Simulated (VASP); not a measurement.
A convergence study with VASP on Mo (bcc): one setting is varied, all else stays as given below, so the limit is that of these other settings.

```
CELL_PARAMETERS angstrom
     -1.57500     1.57500     1.57500
      1.57500    -1.57500     1.57500
      1.57500     1.57500    -1.57500
ATOMIC_POSITIONS crystal
  Mo 0.00000 0.00000 0.00000
```

The numbers are results of PBE GGA, VASP's PBE PAW potentials (set 64) (plane waves; VASP), not measurements. The tightest run used: 550 eV cut-off, 26×26×26 Γ-centred mesh, tetrahedra with Blöchl corrections, potentials Mo_sv.

| setting | E (eV/atom) | pressure (GPa) | irreducible k-points |
|---|---|---|---|
| 3×3×3 mesh | -10.4338 | 15.63 | 4 |
| 4×4×4 mesh | -10.8016 | 6.84 | 8 |
| 5×5×5 mesh | -10.9167 | 4.79 | 10 |
| 6×6×6 mesh | -10.9284 | 4.17 | 16 |
| 7×7×7 mesh | -10.9012 | 4.76 | 20 |
| 8×8×8 mesh | -10.9241 | 4.38 | 29 |
| 9×9×9 mesh | -10.9292 | 4.00 | 35 |
| 10×10×10 mesh | -10.9224 | 3.93 | 47 |

These are the cheaper rows. Estimate the results at 26×26×26 mesh, and how far the last row shown lies from them.

```json
[
 {"quantity": "E (eV/atom)", "tightest run": "-10.9335", "last row shown is off by": "0.0111"},
 {"quantity": "pressure (GPa)", "tightest run": "3.30", "last row shown is off by": "0.62"}
]
```

The compound is Mo in the bcc structure. The cell was not relaxed at this level.
